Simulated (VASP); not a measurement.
# MgTe in VASP: single point with PBE

Aim: the single point of MgTe with PBE.

Everything below comes from runs of VASP 6.6.1. Logs are shortened: lines on timing, memory, paths and dates and some standing lists are left out, and cuts for length are marked.

## 1. Starting point

The cell holds a slab with vacuum, 6 atoms: a = 4.540 Å, b = 4.540 Å, c = 26.314 Å, α = 90.00°, β = 90.00°, γ = 120.00°.

The cell was built by a generator and needn't be a form met in nature.

## 2. Single point, PBE

INCAR

```
SYSTEM = MgTe
  PREC = Accurate
  ENCUT = 520
  EDIFF = 1E-6
  ISMEAR = -1
  SIGMA = 0.03
  LREAL = .FALSE.
  LASPH = .TRUE.
  NELM = 80
  ALGO = Normal
  ISIF = 2
  LWAVE = .FALSE.
  LCHARG = .TRUE.
  LDIPOL = .TRUE.
  IDIPOL = 3
  DIPOL = 0.5 0.5 0.500
  GGA = PE
  LELF = .TRUE.
  LVHAR = .TRUE.
  LVACPOTAV = .TRUE.
  NBANDS = 21
```

KPOINTS

```
regular mesh
0
G
  12 12 1
  0 0 0
```

POSCAR

```
MgTe
1.0
    4.5399999982      0.0000000000      0.0000000000
   -2.2699999991      3.9317553316      0.0000000000
    0.0000000000      0.0000000000     26.3137500000
Te Mg
3 3
Direct
    0.6666666667      0.3333333333      0.3510157031
    0.3333333333      0.6666666667      0.4972770430
    0.6666666667      0.3333333333      0.6416778415
    0.3333333333      0.6666666667      0.3717731359
    0.6666666667      0.3333333333      0.5298067030
    0.3333333333      0.6666666667      0.6084495735
```

Potentials or basis: VASP PAW PBE potentials, release 64 (Te, Mg).

The run is started by

```
$ cat potpaw_PBE.64/Te/POTCAR potpaw_PBE.64/Mg/POTCAR > POTCAR
$ mpirun -np 1 vasp_std > vasp.out
```

OUTCAR:

```text
SYSTEM = MgTe
   PREC = Accurate
   ENCUT = 520
   EDIFF = 1E-6
   ISMEAR = -1
   LREAL = .FALSE.
   LASPH = .TRUE.
   NELM = 80
   ISIF = 2
   GGA = PE

 ion  position               nearest neighbor table
   1  0.667  0.333  0.351-   4 2.68   4 2.68   4 2.68
   2  0.333  0.667  0.497-   5 2.76   5 2.76   5 2.76   6 2.93   4 3.30
   3  0.667  0.333  0.642-   6 2.76   6 2.76   6 2.76   5 2.94
   4  0.333  0.667  0.372-   1 2.68   1 2.68   1 2.68   2 3.30
   5  0.667  0.333  0.530-   2 2.76   2 2.76   2 2.76   3 2.94   6 3.34   6 3.34   6 3.34
   6  0.333  0.667  0.608-   3 2.76   3 2.76   3 2.76   2 2.93   5 3.34   5 3.34   5 3.34

  LATTYP: Found a hexagonal cell.
 ALAT       =     4.5399999982
 C/A-ratio  =     5.7959801785

  Lattice vectors:

 A1 = (   4.5399999982,   0.0000000000,   0.0000000000)
 A2 = (  -2.2699999991,   3.9317553316,   0.0000000000)
 A3 = (   0.0000000000,   0.0000000000,  26.3137500000)

Analysis of symmetry for initial positions (statically):
=====================================================================
 Subroutine PRICEL returns:
 Original cell was already a primitive cell.

 Routine SETGRP: Setting up the symmetry group for a
 hexagonal supercell.

 Subroutine GETGRP returns: Found  6 space group operations
 (whereof  6 operations were pure point group operations)
 out of a pool of 24 trial point group operations.

The static configuration has the point symmetry C_3v.

Analysis of symmetry for dynamics (positions and initial velocities):
=====================================================================
 Subroutine PRICEL returns:
 Original cell was already a primitive cell.

 Routine SETGRP: Setting up the symmetry group for a
 hexagonal supercell.

 Subroutine GETGRP returns: Found  6 space group operations
 (whereof  6 operations were pure point group operations)
 out of a pool of 24 trial point group operations.

The dynamic configuration has the point symmetry C_3v.

 Subroutine INISYM returns: Found  6 space group operations
 (whereof  6 operations are pure point group operations),
 and found     1 'primitive' translations

----------------------------------------------------------------------------------------

                                     Primitive cell

  volume of cell :     469.7049

  direct lattice vectors                    reciprocal lattice vectors
     4.539999998  0.000000000  0.000000000     0.220264317  0.127169663  0.000000000
    -2.269999999  3.931755332  0.000000000     0.000000000  0.254339326  0.000000000
[... 96 lines left out ...]
   TEBEG  =    0.0;   TEEND  =   0.0 temperature during run
   PSTRESS=    0.0 pullay stress
   NELECT =      24.0000    total number of electrons
   NUPDOWN=      -1.0000    fix difference up-down
   EMIN   =  10.00;   EMAX   =-10.00  energy-range for DOS
   EFERMI =   0.00;   METHOD = LEGACY
   ISMEAR =    -1;   SIGMA  =   0.03  broadening in eV -4-tet -1-fermi 0-gaus
   EFERMI_NEDOS =   21; number of points for ismear=-14 and -15
   IALGO  =     38    algorithm
   IMIX   =      4    mixing-type and parameters
     AMIX     =   0.40;   BMIX     =  1.00
     AMIX_MAG =   1.60;   BMIX_MAG =  1.00
  volume/ion in A,a.u.               =      78.28       528.29
  Fermi-wavevector in a.u.,A,eV,Ry     =   0.607487  1.147984  5.021098  0.369040
  Thomas-Fermi vector in A             =   1.661967
   LORBIT       =      0    0 simple, 1 ext, 2 COOP (PROOUT), +10 PAW based schemes
   GGA     = PE    functional components
   LHFCALC =     F    Hartree Fock is set to
   AEXX    =    0.0000 exact exchange contribution
   IVDW    =     0    specifies the selected vdW correction
   LEPSILON=     F    determine dielectric tensor
   LRPA    =     F    only Hartree local field effects (RPA)
 non-spin polarized calculation
  energy-cutoff  :      520.00
  volume of cell :      469.70
 maximum number of plane-waves:     12775
 NGX is ok and might be reduce to    36
   NGX = 17   NGY = 17   NGZ = 97

 dipolmoment           0.000000      0.000000      0.000002 electrons x Angstroem

 number of electron      24.0000001 magnetization

 dipolmoment           0.000000      0.000000     -0.168034 electrons x Angstroem

 Free energy of the ion-electron system (eV)
  ---------------------------------------------------
  ext. energy  EPLUGINS =         0.00000000
  ---------------------------------------------------
  free energy    TOTEN  =       -18.38017436 eV

  energy without entropy =      -18.38017436  energy(sigma->0) =      -18.38017436

 E-fermi :  -1.2087     XC(G=0):  -3.7283

 val. band max:       -1.8708478242   @ k =   0.3333   0.3333   0.0000
 cond. band min:      -0.3149535366   @ k =   0.5000   0.0000   0.0000
 fundamental gap:      1.5558942876
 Fermi energy:        -1.2086669082

 k-point     1 :       0.0000    0.0000    0.0000
  band No.  band energies     occupation
      1     -13.4798      2.00000
      2     -13.0162      2.00000
      3     -11.4706      2.00000
      4      -6.1797      2.00000
      5      -4.1024      2.00000
      6      -3.7588      2.00000
[... 445 lines left out ...]
     20       3.4232      0.00000
     21       4.4779      0.00000

------------------------ aborting loop because EDIFF is reached ----------------------------------------

  FORCE on cell =-STRESS in cart. coord.  units (eV):
  Direction    XX          YY          ZZ          XY          YZ          ZX
  --------------------------------------------------------------------------------------
  -------------------------------------------------------------------------------------
  Total        3.3338211      3.3338211     -0.0021796     -0.0000000      0.0000000      0.0000000
  in kB       11.3717629     11.3717629     -0.0074347     -0.0000000      0.0000000      0.0000000
  external PRESSURE =       7.5786971 kB  Pullay stress =       0.0000000 kB

 VOLUME and BASIS-vectors are now :
 -----------------------------------------------------------------------------
  energy-cutoff  :      520.00
  volume of cell :      469.70
      direct lattice vectors                 reciprocal lattice vectors
     4.539999998  0.000000000  0.000000000     0.220264317  0.127169663  0.000000000
    -2.269999999  3.931755332  0.000000000     0.000000000  0.254339326  0.000000000
     0.000000000  0.000000000 26.313750000     0.000000000  0.000000000  0.038002945

 POSITION                                       TOTAL-FORCE (eV/Angst)
 -----------------------------------------------------------------------------------
      2.27000      1.31059      9.23654        -0.000000      0.000000      0.000679
     -0.00000      2.62117     13.08522        -0.000000      0.000000     -0.010688
      2.27000      1.31059     16.88495        -0.000000      0.000000      0.003270
     -0.00000      2.62117      9.78275        -0.000000      0.000000      0.002672
      2.27000      1.31059     13.94120        -0.000000      0.000000      0.007293
     -0.00000      2.62117     16.01059         0.000000     -0.000000     -0.003226
 -----------------------------------------------------------------------------------
    total drift:                               -0.000000      0.000000     -0.000349

  FREE ENERGIE OF THE ION-ELECTRON SYSTEM (eV)
  ---------------------------------------------------
  free  energy   TOTEN  =       -18.3801743605 eV

  energy  without entropy=      -18.3801743605  energy(sigma->0) =      -18.38017436

 vacuum level on the upper side and lower side of the slab         2.569         4.272
```

OSZICAR:

```text
N       E                     dE             d eps       ncg     rms          rms(c)
DAV:   1     0.123563231430E+03    0.12356E+03   -0.66969E+03   798   0.770E+02
DAV:   2    -0.387878460283E+01   -0.12744E+03   -0.12319E+03  1199   0.128E+02
DAV:   3    -0.185232836369E+02   -0.14644E+02   -0.14560E+02   963   0.452E+01
DAV:   4    -0.191461086430E+02   -0.62283E+00   -0.62257E+00  1268   0.113E+01
[... 13 lines left out ...]
DAV:  18    -0.183801605702E+02   -0.19178E-04   -0.19416E-06   950   0.524E-03    0.260E-03
DAV:  19    -0.183801663295E+02   -0.57593E-05   -0.67019E-07   957   0.273E-03    0.162E-03
DAV:  20    -0.183801682905E+02   -0.19610E-05   -0.37319E-08   818   0.876E-04    0.584E-04
DAV:  21    -0.183801734263E+02   -0.51358E-05   -0.20072E-07   909   0.130E-03    0.770E-04
DAV:  22    -0.183801743605E+02   -0.93427E-06   -0.95589E-09   773   0.454E-04
   1 F= -.18380174E+02 E0= -.18380174E+02  d E =-.221916E-10
```

Run time: 4.9 min. Hardware: 1 thread of Intel Xeon Platinum 8375C at 2.90GHz (Ice Lake), shared host; peak memory 0.65 GiB.

Results:

```
Free energy                            : -18.3802 eV
Largest force                          : 0.011 eV/Å
Band gap on the k mesh                 : 1.56 eV, indirect (least direct gap 1.68 eV)
Ionisation potential of the upper face : 4.44 eV
```

Forces on the atoms (eV/Å):
```
Te   0.000  0.000  0.001
Te   0.000  0.000 -0.011
Te   0.000  0.000  0.003
Mg   0.000  0.000  0.003
Mg   0.000  0.000  0.007
Mg   0.000  0.000 -0.003
```

Caveat: spin-orbit coupling is left out, which moves the levels of the heavy elements. As with any semilocal functional, this PBE gap is likely too small.
